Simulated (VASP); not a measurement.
# KLiGe4S9 in VASP: single point with PBE+D3(BJ)

Aim: the single point of KLiGe4S9 with PBE+D3(BJ).

Program: VASP 6.6.1. These are calculated values, not measurements. Logs are shortened: lines on timing, memory, paths and dates and some standing lists are left out, and cuts for length are marked.

## 1. The cell of the first run

The cell holds a disordered packing, 30 atoms: a = 9.111 Å, b = 8.535 Å, c = 9.118 Å, α = 93.14°, β = 79.37°, γ = 91.46°.

## 2. Single point, PBE+D3(BJ)

INCAR

```
ALGO = Normal
EDIFF = 1E-7
ENCUT = 520
GGA = PE
ISIF = 2
ISMEAR = -1
ISYM = 0
IVDW = 12
LASPH = True
LCHARG = False
LREAL = Auto
LWAVE = False
NBANDS = 143
NELM = 80
PREC = Accurate
SIGMA = 0.05
```

KPOINTS

```
k-points
0
Gamma
  1 1 1
```

POSCAR

```
KLiGe4S9
1.0
    9.0713626663     -0.1008470364      0.8434337819
   -0.1008470364      8.5309334271     -0.2373636396
    0.8434337819     -0.2373636396      9.0760397420
Ge K Li S
8 2 2 18
Direct
    0.2744296185      0.1429776137      0.7598666228
    0.4844574065      0.4264895632      0.4915510760
    0.9979033345      0.9554982240      0.4912073231
    0.7014869988      0.2055642405      0.1588531652
    0.7670290006      0.6161561435      0.7190288562
    0.2413642699      0.6754266902      0.2552684617
    0.1102778723      0.3200899183      0.1201830954
    0.5306834246      0.9315199080      0.0079288298
    0.5707953367      0.8649970913      0.5476369769
    0.1175881673      0.6807242533      0.8345783798
   -0.0103555958      0.3598233362      0.4869124692
    0.8120957795      0.1619210327      0.7667173209
    0.2588817141      0.3633857814      0.8951057936
    0.8241453670      0.1237109626      0.4915222486
    0.0594952318      0.0214688018      0.7235390049
    0.7482502100      0.8491175017      0.8549111450
    0.9070758316      0.7009846359      0.5025019877
    0.5261692878      0.5484286312      0.7080293348
    0.5900662492     -0.0192416811      0.2370983478
    0.4118594792      0.1756682530      0.5325690673
    0.0329427038      0.5665499829      0.1701408382
    0.4449334594      0.6665298561      0.0743777566
    0.9022292163      0.4286450853      0.7677904696
    0.3378117529      0.9328339837      0.8757919180
    0.1952103109      0.9390897016      0.3002182983
    0.5899425963      0.2062968031      0.9611904541
    0.6908610708      0.4275488773      0.3100436516
    0.2209697210      0.2714760000      0.3026446758
    0.3041742564      0.6032113984      0.4762821072
    0.9399409283      0.1330944102      0.0840573242
```

Potentials or basis: VASP PAW PBE potentials, release 64 (Ge_d, K_sv, Li_sv, S).

Command:

```
$ cat potpaw_PBE.64/Ge_d/POTCAR potpaw_PBE.64/K_sv/POTCAR potpaw_PBE.64/Li_sv/POTCAR potpaw_PBE.64/S/POTCAR > POTCAR
$ mpirun -np 1 vasp_gam > vasp.out
```

OUTCAR:

```text
EDIFF = 1E-7
   ENCUT = 520
   GGA = PE
   ISIF = 2
   ISMEAR = -1
   ISYM = 0
   IVDW = 12
   LASPH = True
   LREAL = Auto
   NELM = 80
   PREC = Accurate
 IVDW          = 12

 ion  position               nearest neighbor table
   1  0.274  0.143  0.760-  13 2.19  20 2.24  15 2.26  24 2.27
   2  0.484  0.426  0.492-  20 2.25  27 2.26  18 2.27  29 2.29
   3  0.998  0.955  0.491-  14 2.16  25 2.26  17 2.31  15 2.33
   4  0.701  0.206  0.159-  26 2.23  19 2.24  30 2.25  27 2.27
   5  0.767  0.616  0.719-  23 2.16  18 2.27  16 2.28  17 2.29
   6  0.241  0.675  0.255-  22 2.24  25 2.30  29 2.31  21 2.33
   7  0.110  0.320  0.120-  28 2.16  21 2.23  30 2.25  13 2.28
   8  0.531  0.932  0.008-  19 2.27  16 2.31  24 2.31  26 2.44  22 2.45
   9  0.571  0.865  0.548-  19 3.02  20 3.07  18 3.12  14 3.15
  10  0.118  0.681  0.835-  24 2.96  23 2.99  13 3.15  21 3.21  15 3.22
  11  0.990  0.360  0.487-  14 2.48  28 2.54  23 2.58
  12  0.812  0.162  0.767-  23 2.40  26 2.45  14 2.50  15 2.54
  13  0.259  0.363  0.895-   1 2.19   7 2.28  10 3.15
  14  0.824  0.124  0.492-   3 2.16  11 2.48  12 2.50   9 3.15
  15  0.059  0.021  0.724-   1 2.26   3 2.33  12 2.54  10 3.22
  16  0.748  0.849  0.855-   5 2.28   8 2.31
  17  0.907  0.701  0.503-   5 2.29   3 2.31
  18  0.526  0.548  0.708-   2 2.27   5 2.27   9 3.12
  19  0.590  0.981  0.237-   4 2.24   8 2.27   9 3.02
  20  0.412  0.176  0.533-   1 2.24   2 2.25   9 3.07
  21  0.033  0.567  0.170-   7 2.23   6 2.33  10 3.21
  22  0.445  0.667  0.074-   6 2.24   8 2.45
  23  0.902  0.429  0.768-   5 2.16  12 2.40  11 2.58  10 2.99
  24  0.338  0.933  0.876-   1 2.27   8 2.31  10 2.96
  25  0.195  0.939  0.300-   3 2.26   6 2.30
  26  0.590  0.206  0.961-   4 2.23   8 2.44  12 2.45
  27  0.691  0.428  0.310-   2 2.26   4 2.27
  28  0.221  0.271  0.303-   7 2.16  11 2.54
  29  0.304  0.603  0.476-   2 2.29   6 2.31
  30  0.940  0.133  0.084-   4 2.25   7 2.25

IMPORTANT INFORMATION: All symmetrisations will be switched off!
NOSYMM: (Re-)initialisation of all symmetry stuff for point group C_1.

----------------------------------------------------------------------------------------

                                     Primitive cell

  volume of cell :     695.7375

  direct lattice vectors                    reciprocal lattice vectors
     9.071362666 -0.100847036  0.843433782     0.111206818  0.001027818 -0.010307538
    -0.100847036  8.530933427 -0.237363640     0.001027818  0.117315327  0.002972607
     0.843433782 -0.237363640  9.076039742    -0.010307538  0.002972607  0.111215832

  length of vectors
     9.111046663  8.534830799  9.118235544     0.111688218  0.117357482  0.111732015

  position of ions in fractional coordinates (direct lattice)
     0.274429619  0.142977614  0.759866623
     0.484457406  0.426489563  0.491551076
     0.997903335  0.955498224  0.491207323
     0.701486999  0.205564241  0.158853165
     0.767029001  0.616156143  0.719028856
     0.241364270  0.675426690  0.255268462
[... 22 lines left out ...]
     0.304174256  0.603211398  0.476282107
     0.939940928  0.133094410  0.084057324

  ion indices of the primitive-cell ions
   primitive index   ion index
                 1           1
                 2           2
                 3           3
                 4           4
                 5           5
                 6           6
[... 22 lines left out ...]
                29          29
                30          30

----------------------------------------------------------------------------------------

 KPOINTS: k-points

Automatic generation of k-mesh.
 Grid dimensions read from file:
 generate k-points for:    1    1    1

 Generating k-lattice:

  Cartesian coordinates                     Fractional coordinates (reciprocal lattice)
     0.111206818  0.001027818 -0.010307538     1.000000000  0.000000000 -0.000000000
     0.001027818  0.117315327  0.002972607     0.000000000  1.000000000  0.000000000
    -0.010307538  0.002972607  0.111215832     0.000000000  0.000000000  1.000000000

  Length of vectors
     0.111688218  0.117357482  0.111732015

  Shift w.r.t. Gamma in fractional coordinates (k-lattice)
     0.000000000  0.000000000  0.000000000

 Subroutine IBZKPT returns following result:
 ===========================================

 Found      1 irreducible k-points:

 Following reciprocal coordinates:
            Coordinates               Weight
  0.000000  0.000000  0.000000      1.000000
   k-points           NKPTS =      1   k-points in BZ     NKDIM =      1   number of bands    NBANDS=    143
   number of dos      NEDOS =    301   number of ions     NIONS =     30
   total plane-waves  NPLWV = 313600
   dimension x,y,z NGX =    70 NGY =   64 NGZ =   70
   dimension x,y,z NGXF=   140 NGYF=  128 NGZF=  140
   ions per type =               8   2   2  18
   NGX,Y,Z   is equivalent  to a cutoff of  12.77, 12.47, 12.76 a.u.
   NGXF,Y,Z  is equivalent  to a cutoff of  25.55, 24.93, 25.53 a.u.
 SYSTEM =  unknown system
   PREC   = accura    normal or accurate (medium, high low for compatibility)
   ISTART =      0    job   : 0-new  1-cont  2-samecut
   ICHARG =      2    charge: 1-file 2-atom 10-const
   ISPIN  =      1    spin polarized calculation?
   LNONCOLLINEAR =      F non collinear calculations
   LSORBIT =      F    spin-orbit coupling
   LASPH  =      T    aspherical Exc in radial PAW
   ENCUT  =  520.0 eV  38.22 Ry    6.18 a.u.  16.94 15.87 16.95*2*pi/ulx,y,z
   NELM   =     80;   NELMIN=  2; NELMDL= -5     # of ELM steps
   EDIFF  = 0.1E-06   stopping-criterion for ELM
   LREAL  =      T    real-space projection
   EDIFFG = 0.1E-05   stopping-criterion for IOM
   NSW    =      0    number of steps for IOM
   IBRION =     -1    ionic relax: 0-MD 1-quasi-New 2-CG
   NFREE  =      0    steps in history (QN), initial steepest desc. (CG)
   ISIF   =      2    stress and relaxation
   ISYM   =      0    0-nonsym 1-usesym 2-fastsym
   POTIM  = 0.5000    time-step for ionic-motion
   TEBEG  =    0.0;   TEEND  =   0.0 temperature during run
   PSTRESS=    0.0 pullay stress
   NELECT =     244.0000    total number of electrons
   NUPDOWN=      -1.0000    fix difference up-down
   EMIN   =  10.00;   EMAX   =-10.00  energy-range for DOS
   EFERMI =   0.00;   METHOD = LEGACY
   ISMEAR =    -1;   SIGMA  =   0.05  broadening in eV -4-tet -1-fermi 0-gaus
   EFERMI_NEDOS =   21; number of points for ismear=-14 and -15
   IALGO  =     38    algorithm
   IMIX   =      4    mixing-type and parameters
     AMIX     =   0.40;   BMIX     =  1.00
     AMIX_MAG =   1.60;   BMIX_MAG =  1.00
  volume/ion in A,a.u.               =      23.19       156.50
  Fermi-wavevector in a.u.,A,eV,Ry     =   1.154489  2.181667 18.134442  1.332844
  Thomas-Fermi vector in A             =   2.291125
   LORBIT       =      0    0 simple, 1 ext, 2 COOP (PROOUT), +10 PAW based schemes
   GGA     = PE    functional components
   LHFCALC =     F    Hartree Fock is set to
   AEXX    =    0.0000 exact exchange contribution
   IVDW    =    12    specifies the selected vdW correction
   LEPSILON=     F    determine dielectric tensor
   LRPA    =     F    only Hartree local field effects (RPA)
 non-spin polarized calculation
  energy-cutoff  :      520.00
  volume of cell :      695.74
 maximum number of plane-waves:      9351
 NGX is ok and might be reduce to    70
   NGX = 33   NGY = 31   NGZ = 33

 number of electron     244.0000017 magnetization

 Free energy of the ion-electron system (eV)
  ---------------------------------------------------
  ext. energy  EPLUGINS =         0.00000000
  ---------------------------------------------------
  free energy    TOTEN  =      -129.95528146 eV

  energy without entropy =     -129.95527773  energy(sigma->0) =     -129.95527959

 E-fermi :   3.1740     XC(G=0):  -8.8236

 val. band max:        2.4936128096   @ k =   0.0000   0.0000   0.0000
 cond. band min:       3.8527697424   @ k =   0.0000   0.0000   0.0000
 fundamental gap:      1.3591569328
 Fermi energy:         3.1739907573

 k-point     1 :       0.0000    0.0000    0.0000
  band No.  band energies     occupation
      1     -42.5030      2.00000
      2     -41.9104      2.00000
      3     -26.4684      2.00000
      4     -26.3339      2.00000
      5     -22.5004      2.00000
      6     -22.4901      2.00000
[... 126 lines left out ...]
    133       6.4697      0.00000
    134       6.5059      0.00000
 [bands above 134 left out]

------------------------ aborting loop because EDIFF is reached ----------------------------------------

 Edisp (eV)   -7.81730

 E8    (eV) :    -3.1321

  FORCE on cell =-STRESS in cart. coord.  units (eV):
  Direction    XX          YY          ZZ          XY          YZ          ZX
  --------------------------------------------------------------------------------------
  -------------------------------------------------------------------------------------
  Total      -0.96653    -0.94674    -0.86701     0.01365    -0.04538     0.05175
  in kB      -2.22576    -2.18019    -1.99659     0.03143    -0.10450     0.11917
  external pressure =       -2.13 kB  Pullay stress =        0.00 kB

 VOLUME and BASIS-vectors are now :
 -----------------------------------------------------------------------------
  energy-cutoff  :      520.00
  volume of cell :      695.74
      direct lattice vectors                 reciprocal lattice vectors
     9.071362666 -0.100847036  0.843433782     0.111206818  0.001027818 -0.010307538
    -0.100847036  8.530933427 -0.237363640     0.001027818  0.117315327  0.002972607
     0.843433782 -0.237363640  9.076039742    -0.010307538  0.002972607  0.111215832

 POSITION                                       TOTAL-FORCE (eV/Angst)
 -----------------------------------------------------------------------------------
      3.11593      1.01169      7.09411        -0.000161      0.016545      0.008913
      4.76627      3.47282      4.76871         0.001041     -0.006544      0.002399
      9.37028      7.93406      5.07308        -0.018706      0.010974     -0.016662
      6.47669      1.64521      1.98462        -0.006362     -0.016051     -0.012221
      7.50231      5.00836      7.02662         0.019347     -0.023645      0.002612
      2.33669      5.67709      2.36008         0.014152      0.008237     -0.007238
[... 22 lines left out ...]
      3.10016      5.00223      4.43613         0.007616     -0.004096     -0.014859
      8.58402      1.02068      1.52409        -0.006651      0.034837      0.009634
 -----------------------------------------------------------------------------------
    total drift:                               -0.001582      0.009889     -0.002608

  FREE ENERGIE OF THE ION-ELECTRON SYSTEM (eV)
  ---------------------------------------------------
  free  energy   TOTEN  =      -137.7725770352 eV

  energy  without entropy=     -137.7725733083  energy(sigma->0) =     -137.77257517
```

Run time: 2 min. Hardware: 1 thread of Intel Xeon 6975P-C (Granite Rapids), shared host; peak memory 0.63 GiB.

What came out:

```
Free energy                : -137.7726 eV
Largest force              : 0.068 eV/Å
Dispersion energy per atom : -0.261 eV
```

Forces on the atoms (eV/Å):
```
Ge   0.000  0.017  0.009
Ge   0.001 -0.007  0.002
Ge  -0.019  0.011 -0.017
Ge  -0.006 -0.016 -0.012
Ge   0.019 -0.024  0.003
Ge   0.014  0.008 -0.007
Ge   0.017  0.000  0.035
Ge   0.016 -0.001  0.006
K    0.003 -0.002 -0.003
K   -0.012  0.005  0.010
Li   0.000  0.000  0.003
Li  -0.001  0.004 -0.002
S   -0.004 -0.051 -0.010
S    0.036 -0.029  0.004
S    0.022  0.012 -0.010
S   -0.021 -0.018  0.004
S    0.001  0.017  0.010
S    0.025 -0.005 -0.014
S    0.003  0.026 -0.030
S   -0.001  0.025  0.014
S    0.027 -0.021  0.013
S   -0.022 -0.002  0.017
S   -0.036  0.032 -0.013
S    0.008  0.024 -0.007
S   -0.026 -0.037  0.026
S    0.016  0.003  0.027
S   -0.030 -0.019  0.005
S   -0.031  0.016 -0.058
S    0.008 -0.004 -0.015
S   -0.007  0.035  0.010
```

Levels at points of the mesh, in eV from the Fermi level:
| k point | band 118 | band 119 | band 120 | band 121 | band 122 | band 123 | band 124 | band 125 | band 126 | band 127 |
| --- | --- | --- | --- | --- | --- | --- | --- | --- | --- | --- |
| (0.00, 0.00, 0.00) | -1.10 | -1.03 | -0.99 | -0.86 | -0.68 | 0.68 | 1.07 | 1.31 | 1.51 | 1.67 |

Caveat: the k points lie up to 0.74 Å⁻¹ apart; the cutoff is under 1.25 times the usual one of these potentials, so pressure, stress and relaxed cells hold a basis-set (Pulay) error.
